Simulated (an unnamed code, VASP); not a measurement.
**SnTeSe: VASP beside the unnamed code**

One calculation is typed for both programs; each brings its own data sets. How far apart do they land? The cell is taken from a series of runs on this material, whose earlier steps may have relaxed, scaled, displaced or heated it; both programs get it as it stands.

Main program and level: unnamed code; plane waves, with VASP 6.6.1 beside it; PBE.

## (1) The starting structure

The cell holds 3 atoms: 1 Sn, 1 Se and 1 Te. Its edges and angles: a = 3.993 Å, b = 4.113 Å, c = 30.000 Å, α = 90.0°, β = 90.0°, γ = 119.0°. Vacuum lies along c.

## (2) VASP: zone-centre phonons, PBE

Second derivatives magnify differences that forces hide, and they need a tight electronic threshold.

Lines of VASP's logs that name or quote its potential files are left out.

Contents of INCAR:

```
SYSTEM = SnTeSe
PREC = Accurate
ENCUT = 500
EDIFF = 1E-08
NELM = 120
ISMEAR = 1
SIGMA = 0.2
LREAL = .FALSE.
ALGO = Normal
GGA = PE
NBANDS = 19
LORBIT = 11
LWAVE = .FALSE.
LCHARG = .FALSE.
ISIF = 2
IBRION = 8
LASPH = .TRUE.
GGA_COMPAT = .FALSE.
NELMDL = -8
KPAR = 2
```

Contents of POSCAR:

```
SnTeSe
1.0
    3.9926122787      0.0000000000      0.0000000000
   -1.9963061393      3.5960118072      0.0000000000
    0.0000000000      0.0000000000     30.0000000000
Sn Se Te
1 1 1
Direct
    0.9973364051      0.9946728102      0.3350912354
    0.3330367170      0.6660734339      0.3864741197
    0.6696268779      0.3392537558      0.2751013114
```

Contents of KPOINTS:

```
Automatic mesh
0
Gamma
12 12 1
0 0 0
```

The projector-augmented-wave data sets are Sn_d, Se and Te (PBE family, release 64).

The run is started by

```sh
$ mpirun -np 2 vasp_std
```

Numbers of over 12 decimals in the logs are rounded to 6 here.

Output:

```text
[banner, memory and clock lines left out]
running    2 mpi-ranks, on    1 nodes
 distrk:  each k-point on    1 cores,    2 groups
 distr:  one band on    1 cores,    1 groups

 POSCAR found type information on POSCAR SnSeTe
 POSCAR found :  3 types and       3 ions
 LDA part: xc-table for (Slater+PW92), standard interpolation
 POSCAR, INCAR and KPOINTS ok, starting setup
 FFT: planning ... GRIDC
 FFT: planning ... GRID_SOFT
 FFT: planning ... GRID
 WAVECAR not read
 entering main loop
       N       E                     dE             d eps       ncg     rms          rms(c)
DAV:   1     0.164374234583E+03    0.16437E+03   -0.99013E+03  1970   0.961E+02
DAV:   2     0.721235075385E+01   -0.15716E+03   -0.15423E+03  2175   0.207E+02
DAV:   3    -0.106361222926E+02   -0.17848E+02   -0.17783E+02  2105   0.806E+01
DAV:   4    -0.111775398548E+02   -0.54142E+00   -0.54009E+00  2285   0.169E+01
DAV:   5    -0.111903694329E+02   -0.12830E-01   -0.12829E-01  2418   0.242E+00
DAV:   6    -0.111905006206E+02   -0.13119E-03   -0.13119E-03  2363   0.229E-01
DAV:   7    -0.111905062012E+02   -0.55805E-05   -0.55805E-05  2472   0.408E-02
DAV:   8    -0.111905062840E+02   -0.82837E-07   -0.82442E-07  2363   0.513E-03    0.549E+00
DAV:   9    -0.109957890219E+02    0.19472E+00   -0.64857E-01  2086   0.637E+00    0.336E+00
DAV:  10    -0.109926441979E+02    0.31448E-02   -0.28370E-01  1783   0.313E+00    0.860E-01
DAV:  11    -0.109875121905E+02    0.51320E-02   -0.53482E-02  2114   0.134E+00    0.312E-01
DAV:  12    -0.109868128914E+02    0.69930E-03   -0.42205E-03  2038   0.511E-01    0.210E-01
DAV:  13    -0.109868792251E+02   -0.66334E-04   -0.15465E-03  1939   0.188E-01    0.743E-02
DAV:  14    -0.109868683354E+02    0.10890E-04   -0.44049E-04  2143   0.103E-01    0.283E-02
[...]
DAV:  23    -0.109870507199E+02   -0.14182E-05   -0.86683E-09  1859   0.504E-04    0.297E-04
DAV:  24    -0.109870526495E+02   -0.19297E-05   -0.41916E-08  1708   0.589E-04    0.143E-04
DAV:  25    -0.109870530777E+02   -0.42813E-06   -0.32464E-09  1877   0.226E-04    0.128E-04
DAV:  26    -0.109870535300E+02   -0.45235E-06   -0.21796E-09  1549   0.176E-04    0.617E-05
DAV:  27    -0.109870537805E+02   -0.25046E-06   -0.53605E-10  1643   0.114E-04    0.567E-05
DAV:  28    -0.109870538621E+02   -0.81648E-07    0.82703E-10  1729   0.704E-05    0.236E-05
DAV:  29    -0.109870539110E+02   -0.48869E-07    0.92945E-10  1603   0.634E-05    0.878E-06
DAV:  30    -0.109870539198E+02   -0.87716E-08    0.12859E-09  1636   0.266E-05
   1 F= -.10987054E+02 E0= -.10987517E+02  d E =0.138987E-02
 Linear response reoptimize wavefunctions to high precision
DAV:   1    -0.109870539244E+02   -0.46798E-08    0.12910E-09  1740   0.154E-05
DAV:   2    -0.109870539245E+02   -0.32742E-10    0.13042E-09  1219   0.409E-06
DAV:   3    -0.109870539245E+02    0.00000E+00    0.13037E-09  1144   0.252E-06
 Linear response DOF=           9
 Linear response progress:
  Degree of freedom:   1/  9
       N       E                     dE             d eps       ncg     rms          rms(c)
RMM:   1    -0.210068450127E+00   -0.21007E+00    0.59930E-01  3327   0.125E+01
RMM:   2    -0.215467326532E+00   -0.53989E-02   -0.14548E-02  5095   0.862E-01    0.774E-02
RMM:   3    -0.215368914187E+00    0.98412E-04   -0.12465E-03  5575   0.242E-01    0.405E-02
RMM:   4    -0.215148919747E+00    0.21999E-03   -0.12376E-04  5753   0.777E-02    0.200E-02
RMM:   5    -0.215028400427E+00    0.12052E-03   -0.21378E-05  5519   0.327E-02    0.519E-03
RMM:   6    -0.215029122536E+00   -0.72211E-06   -0.31195E-06  6237   0.125E-02    0.270E-03
RMM:   7    -0.215038841942E+00   -0.97194E-05   -0.39446E-07  6006   0.488E-03    0.369E-04
RMM:   8    -0.215037772944E+00    0.10690E-05   -0.51942E-08  6364   0.195E-03    0.262E-04
RMM:   9    -0.215039276241E+00   -0.15033E-05   -0.51869E-09  6101   0.865E-04    0.235E-05
RMM:  10    -0.215039436736E+00   -0.16049E-06    0.20575E-08  6552   0.395E-04    0.142E-05
RMM:  11    -0.215039413236E+00    0.23500E-07    0.14101E-08  6319   0.191E-04    0.151E-05
RMM:  12    -0.215039423543E+00   -0.10307E-07    0.13611E-08  6266   0.101E-04    0.473E-06
RMM:  13    -0.215039399007E+00    0.24536E-07    0.69600E-09  6374   0.551E-05    0.283E-06
[...]
RMM:   9    -0.236560296540E+00   -0.38120E-05   -0.19691E-08  3518   0.195E-03    0.507E-04
RMM:  10    -0.236562966810E+00   -0.26703E-05    0.51022E-07  3551   0.933E-04    0.184E-04
RMM:  11    -0.236566129518E+00   -0.31627E-05    0.73049E-08  3400   0.661E-04    0.960E-05
RMM:  12    -0.236566151729E+00   -0.22210E-07   -0.75030E-09  3556   0.318E-04    0.112E-04
RMM:  13    -0.236565279144E+00    0.87258E-06    0.14273E-08  3322   0.374E-04    0.213E-05
RMM:  14    -0.236565345628E+00   -0.66484E-07   -0.27784E-08  3592   0.108E-04    0.134E-05
RMM:  15    -0.236565273561E+00    0.72068E-07    0.38062E-08  3475   0.639E-05    0.864E-06
RMM:  16    -0.236565245826E+00    0.27734E-07    0.13837E-08  3615   0.326E-05    0.840E-06
RMM:  17    -0.236565346052E+00   -0.10023E-06    0.80404E-09  3346   0.291E-05    0.392E-06
RMM:  18    -0.236565348419E+00   -0.23675E-08    0.78073E-10  3504   0.127E-05    0.290E-06
 first order change of Fermi-energy   0.11516E+01
 force on displaced ion       1 direction 3 :   0.000   0.191 -10.407
 Linear response progress:
[...]
RMM:   9    -0.807541060406E-01   -0.44358E-06   -0.66419E-09  3332   0.269E-04    0.415E-05
RMM:  10    -0.807539694761E-01    0.13656E-06    0.70008E-09  3473   0.105E-04    0.132E-05
RMM:  11    -0.807540386623E-01   -0.69186E-07   -0.50742E-08  3636   0.394E-05    0.101E-05
RMM:  12    -0.807540690737E-01   -0.30411E-07    0.30161E-08  3306   0.263E-05    0.411E-06
RMM:  13    -0.807540795017E-01   -0.10428E-07    0.17484E-08  3558   0.161E-05    0.352E-06
RMM:  14    -0.807540687722E-01    0.10730E-07    0.17657E-08  3029   0.198E-05    0.245E-06
RMM:  15    -0.807540633763E-01    0.53959E-08    0.81954E-10  3201   0.836E-06    0.928E-07
 first order change of Fermi-energy   0.45848E-01
 force on displaced ion       2 direction 2 :  -0.000  -1.796   0.335
 Linear response progress:
  Degree of freedom:   6/  9
       N       E                     dE             d eps       ncg     rms          rms(c)
RMM:   1    -0.110760814417E+00   -0.11076E+00    0.82417E-02  3722   0.139E+00
RMM:   2    -0.109274671406E+00    0.14861E-02   -0.23995E-03  2934   0.235E-01    0.777E-02
RMM:   3    -0.109059087404E+00    0.21558E-03   -0.22926E-04  3176   0.796E-02    0.403E-02
RMM:   4    -0.109020333072E+00    0.38754E-04   -0.54319E-05  3111   0.373E-02    0.244E-02
RMM:   5    -0.109001571821E+00    0.18761E-04   -0.29156E-05  3165   0.290E-02    0.831E-03
RMM:   6    -0.108998011931E+00    0.35599E-05   -0.24976E-06  3329   0.948E-03    0.365E-03
RMM:   7    -0.108996901577E+00    0.11104E-05   -0.45409E-07  3168   0.364E-03    0.857E-04
RMM:   8    -0.108998719744E+00   -0.18182E-05   -0.25259E-08  3083   0.136E-03    0.375E-04
RMM:   9    -0.109000167547E+00   -0.14478E-05   -0.18961E-08  3306   0.808E-04    0.174E-04
RMM:  10    -0.109001281784E+00   -0.11142E-05   -0.19109E-08  3303   0.515E-04    0.886E-05
RMM:  11    -0.109002826037E+00   -0.15443E-05    0.53769E-08  3154   0.478E-04    0.679E-05
RMM:  12    -0.109003548117E+00   -0.72208E-06   -0.11075E-07  3326   0.283E-04    0.368E-05
RMM:  13    -0.109003594378E+00   -0.46260E-07   -0.39855E-09  3380   0.113E-04    0.206E-05
RMM:  14    -0.109003570445E+00    0.23933E-07    0.84723E-08  3336   0.916E-05    0.103E-05
RMM:  15    -0.109003587892E+00   -0.17447E-07   -0.24407E-08  3430   0.388E-05    0.607E-06
RMM:  16    -0.109003609388E+00   -0.21495E-07   -0.16177E-08  3323   0.452E-05    0.456E-06
RMM:  17    -0.109003605997E+00    0.33909E-08    0.11605E-09  3215   0.171E-05    0.180E-06
 first order change of Fermi-energy  -0.23559E+00
 force on displaced ion       2 direction 3 :   0.000   0.336  -6.835
 Linear response progress:
  Degree of freedom:   7/  9
       N       E                     dE             d eps       ncg     rms          rms(c)
RMM:   1    -0.438283636252E-01   -0.43828E-01    0.31215E-02  6333   0.875E-01
RMM:   2    -0.435990584338E-01    0.22931E-03   -0.19878E-03  5021   0.230E-01    0.617E-02
RMM:   3    -0.437166434937E-01   -0.11759E-03   -0.13748E-04  5451   0.679E-02    0.409E-02
RMM:   4    -0.438484046154E-01   -0.13176E-03   -0.22295E-05  5563   0.288E-02    0.120E-02
RMM:   5    -0.438962103906E-01   -0.47806E-04   -0.22113E-06  5935   0.101E-02    0.301E-03
RMM:   6    -0.438968986256E-01   -0.68823E-06   -0.14820E-07  5606   0.352E-03    0.499E-04
RMM:   7    -0.438988160932E-01   -0.19175E-05   -0.65772E-09  5849   0.979E-04    0.236E-04
RMM:   8    -0.438995077289E-01   -0.69164E-06   -0.94956E-09  5562   0.372E-04    0.378E-05
RMM:   9    -0.438995119592E-01   -0.42303E-08    0.90255E-09  6259   0.118E-04    0.188E-05
 first order change of Fermi-energy   0.98551E-04
 force on displaced ion       3 direction 1 :  -1.711   0.001  -0.002
 Linear response progress:
  Degree of freedom:   8/  9
       N       E                     dE             d eps       ncg     rms          rms(c)
RMM:   1    -0.445659893551E-01   -0.44566E-01    0.35042E-02  3677   0.895E-01
RMM:   2    -0.443720779433E-01    0.19391E-03   -0.21148E-03  2953   0.231E-01    0.647E-02
RMM:   3    -0.444774337166E-01   -0.10536E-03   -0.14173E-04  3238   0.684E-02    0.430E-02
RMM:   4    -0.446043680784E-01   -0.12693E-03   -0.23997E-05  3210   0.292E-02    0.123E-02
RMM:   5    -0.446526742169E-01   -0.48306E-04   -0.29383E-06  3361   0.108E-02    0.326E-03
RMM:   6    -0.446512509456E-01    0.14233E-05   -0.26036E-07  3207   0.322E-03    0.184E-03
RMM:   7    -0.446528460557E-01   -0.15951E-05   -0.73158E-08  3226   0.192E-03    0.372E-04
RMM:   8    -0.446542596679E-01   -0.14136E-05   -0.15243E-08  3381   0.567E-04    0.165E-04
RMM:   9    -0.446548468444E-01   -0.58718E-06   -0.15881E-08  3245   0.267E-04    0.352E-05
RMM:  10    -0.446548529855E-01   -0.61411E-08   -0.30225E-08  3488   0.957E-05    0.204E-05
 first order change of Fermi-energy   0.22781E+00
 force on displaced ion       3 direction 2 :  -0.000  -2.177  -0.240
 Linear response progress:
  Degree of freedom:   9/  9
       N       E                     dE             d eps       ncg     rms          rms(c)
RMM:   1    -0.744777507389E-01   -0.74478E-01    0.45507E-02  3700   0.983E-01
RMM:   2    -0.739472086703E-01    0.53054E-03   -0.20409E-03  3080   0.218E-01    0.895E-02
RMM:   3    -0.737674103273E-01    0.17980E-03   -0.22040E-04  3164   0.758E-02    0.563E-02
RMM:   4    -0.737893911588E-01   -0.21981E-04   -0.45477E-05  3032   0.323E-02    0.331E-02
RMM:   5    -0.737716923606E-01    0.17699E-04   -0.14711E-05  3166   0.209E-02    0.104E-02
RMM:   6    -0.737710558143E-01    0.63655E-06   -0.11994E-06  3129   0.698E-03    0.684E-03
RMM:   7    -0.737710036743E-01    0.52140E-07   -0.43691E-07  3164   0.395E-03    0.163E-03
RMM:   8    -0.737719065657E-01   -0.90289E-06   -0.32197E-08  3170   0.128E-03    0.594E-04
RMM:   9    -0.737743573872E-01   -0.24508E-05   -0.55208E-08  3285   0.923E-04    0.379E-04
RMM:  10    -0.737752607623E-01   -0.90338E-06   -0.44810E-09  3464   0.363E-04    0.226E-04
RMM:  11    -0.737769902550E-01   -0.17295E-05   -0.13254E-07  3185   0.526E-04    0.108E-04
RMM:  12    -0.737770559842E-01   -0.65729E-07   -0.74019E-07  3454   0.162E-04    0.487E-05
RMM:  13    -0.737773828602E-01   -0.32688E-06   -0.23455E-07  3413   0.220E-04    0.291E-05
RMM:  14    -0.737773889354E-01   -0.60751E-08    0.17840E-07  3359   0.749E-05    0.258E-05
RMM:  15    -0.737773805767E-01    0.83586E-08   -0.79740E-08  3273   0.893E-05    0.146E-05
 first order change of Fermi-energy  -0.91591E+00
 force on displaced ion       3 direction 3 :  -0.000  -0.241  -5.374
 Linear response finished
```

OUTCAR, selected parts (step 2):

```text
ion  position               nearest neighbor table
   1  0.997  0.995  0.335-   2 2.79   2 2.79   2 2.86   3 2.96   3 2.96   3 2.97
   2  0.333  0.666  0.386-   1 2.79   1 2.79   1 2.86
   3  0.670  0.339  0.275-   1 2.96   1 2.96   1 2.97

  LATTYP: Found a base centered orthorhombic cell.
 ALAT       =     3.9926122787
 B/A-ratio  =     1.8013328398
 C/A-ratio  =     7.5138776084

 Subroutine GETGRP returns: Found  2 space group operations
 (whereof  2 operations were pure point group operations)

The static configuration has the point symmetry C_1h.

 Found     43 irreducible k-points:

   k-points           NKPTS =     43   k-points in BZ     NKDIM =     43   number of bands    NBANDS=     19

   dimension x,y,z NGX =    30 NGY =   30 NGZ =  224
   dimension x,y,z NGXF=    60 NGYF=   60 NGZF=  448

   ENCUT  =  500.0 eV  36.75 Ry    6.06 a.u.   7.28  7.50 54.70*2*pi/ulx,y,z

   NELECT =      26.0000    total number of electrons

 k-points in reciprocal lattice and weights: Automatic mesh
   0.00000000  0.00000000  0.00000000       0.007
   0.08333333  0.00000000  0.00000000       0.028
   0.16666667  0.00000000  0.00000000       0.028
   0.25000000  0.00000000  0.00000000       0.028
   0.33333333  0.00000000  0.00000000       0.028
   0.41666667  0.00000000  0.00000000       0.028
   0.50000000  0.00000000  0.00000000       0.014
   0.00000000  0.08333333  0.00000000       0.014
   0.08333333  0.08333333  0.00000000       0.028
[...]
0.16666667  0.41666667  0.00000000       0.014
   0.00000000  0.50000000  0.00000000       0.007

 average (electrostatic) potential at core
       1-110.4461       2 -61.1918       3 -97.1020

  Total       -0.6088621     -1.2895253      0.0246600     -0.0000000     -0.0010158     -0.0000000
  in kB       -2.2648008     -4.7966823      0.0917286     -0.0000000     -0.0037784     -0.0000000
  external PRESSURE =      -2.3232515 kB  Pullay stress =       0.0000000 kB

  energy-cutoff  :      500.00
  volume of cell :      430.72
      direct lattice vectors                 reciprocal lattice vectors
     3.992612279  0.000000000  0.000000000     0.250462587  0.139042925  0.000000000
    -1.996306139  3.596011807  0.000000000     0.000000000  0.278085850  0.000000000
     0.000000000  0.000000000 30.000000000     0.000000000  0.000000000  0.033333333

 POSITION                                       TOTAL-FORCE (eV/Angst)
 -----------------------------------------------------------------------------------
      1.99631      3.57686     10.05274         0.000000      0.000175     -0.007091
      0.00000      2.39521     11.59422        -0.000000     -0.000315      0.014814
      1.99631      1.21996      8.25304         0.000000      0.000139     -0.007723
 -----------------------------------------------------------------------------------
    total drift:                                0.000000     -0.000166     -0.000565

 Eigenvectors and eigenvalues of the dynamical matrix
 ----------------------------------------------------

   1 f  =    6.103016 THz    38.346383 2PiTHz  203.574714 cm-1    25.240036 meV
             X         Y         Z           dx          dy          dz
      1.996306  3.576855 10.052737     0.000000    0.029301   -0.728831
      0.000000  2.395208 11.594224    -0.000000   -0.052309    0.656392
      1.996306  1.219961  8.253039     0.000000    0.012659    0.184932

   2 f  =    3.977439 THz    24.990986 2PiTHz  132.673083 cm-1    16.449358 meV
             X         Y         Z           dx          dy          dz
      1.996306  3.576855 10.052737     0.000000    0.087668    0.321023
      0.000000  2.395208 11.594224    -0.000000   -0.024302    0.563898
      1.996306  1.219961  8.253039    -0.000000   -0.065735   -0.752572

   3 f  =    3.501516 THz    22.000674 2PiTHz  116.798000 cm-1    14.481100 meV
             X         Y         Z           dx          dy          dz
      1.996306  3.576855 10.052737     0.734396    0.000000   -0.000000
      0.000000  2.395208 11.594224    -0.647297   -0.000000   -0.000000
      1.996306  1.219961  8.253039    -0.204130   -0.000000    0.000000

   4 f  =    3.139538 THz    19.726299 2PiTHz  104.723714 cm-1    12.984080 meV
             X         Y         Z           dx          dy          dz
      1.996306  3.576855 10.052737    -0.000000    0.779852   -0.000952
      0.000000  2.395208 11.594224     0.000000   -0.497918   -0.088750
      1.996306  1.219961  8.253039     0.000000   -0.361804    0.071621

   5 f  =    2.436022 THz    15.305977 2PiTHz   81.256943 cm-1    10.074572 meV
             X         Y         Z           dx          dy          dz
      1.996306  3.576855 10.052737     0.000000    0.132357   -0.043456
      0.000000  2.395208 11.594224     0.000000    0.711556    0.005150
      1.996306  1.219961  8.253039    -0.000000   -0.687622    0.037824

   6 f  =    2.206371 THz    13.863037 2PiTHz   73.596612 cm-1     9.124813 meV
             X         Y         Z           dx          dy          dz
      1.996306  3.576855 10.052737    -0.303998    0.000000   -0.000000
      0.000000  2.395208 11.594224    -0.582607    0.000000    0.000000
      1.996306  1.219961  8.253039     0.753760   -0.000000    0.000000

   7 f/i=    0.002805 THz     0.017627 2PiTHz    0.093578 cm-1     0.011602 meV
             X         Y         Z           dx          dy          dz
      1.996306  3.576855 10.052737     0.000000    0.604788   -0.001073
      0.000000  2.395208 11.594224     0.000000    0.492380   -0.000709
      1.996306  1.219961  8.253039     0.000000    0.625932   -0.001110

   8 f/i=    0.006939 THz     0.043597 2PiTHz    0.231448 cm-1     0.028696 meV
             X         Y         Z           dx          dy          dz
      1.996306  3.576855 10.052737    -0.000000    0.000588    0.603207
      0.000000  2.395208 11.594224    -0.000000    0.001082    0.493218
      1.996306  1.219961  8.253039    -0.000000    0.001284    0.626796

   9 f/i=    0.011331 THz     0.071193 2PiTHz    0.377950 cm-1     0.046860 meV
             X         Y         Z           dx          dy          dz
      1.996306  3.576855 10.052737     0.606834   -0.000000    0.000000
      0.000000  2.395208 11.594224     0.491504   -0.000000    0.000000
      1.996306  1.219961  8.253039     0.624641   -0.000000    0.000000

 ELASTIC MODULI CONTR FROM IONIC RELAXATION (kBar)
 Direction    XX          YY          ZZ          XY          YZ          ZX
 --------------------------------------------------------------------------------
 XX         -50.3419    -24.6015    -72.3281     -0.0000      9.4318      0.0000
 YY         -24.6015    -29.1353    -57.4986     -0.0000     -0.7269     -0.0000
 ZZ         -72.3281    -57.4986   -141.7323     -0.0000     -0.6240     -0.0000
 XY          -0.0000     -0.0000     -0.0000     -0.4883     -0.0000     -2.2985
 YZ           9.4318     -0.7269     -0.6240     -0.0000    -25.0024     -0.0000
 ZX           0.0000     -0.0000     -0.0000     -2.2985     -0.0000    -57.6321
 --------------------------------------------------------------------------------
```

Energies printed during the response cycles are not total energies of the cell.

(Part 1 of 2 ends here.)

[Lines on the potential files, build, host, timing and source positions are cut from VASP's logs without a mark.]

[Logs are printed without paths, hosts, clocks, repeated set-up lines and the standing remarks that a program may print on its own settings, such as how far it seeks lower states.]

[Hosts, paths, dates, database ids (printed as entryN), source tags and the programs' standing remarks are cut or masked in the printed files.]

[VASP runs that did not converge can be left out without a line of their own.]
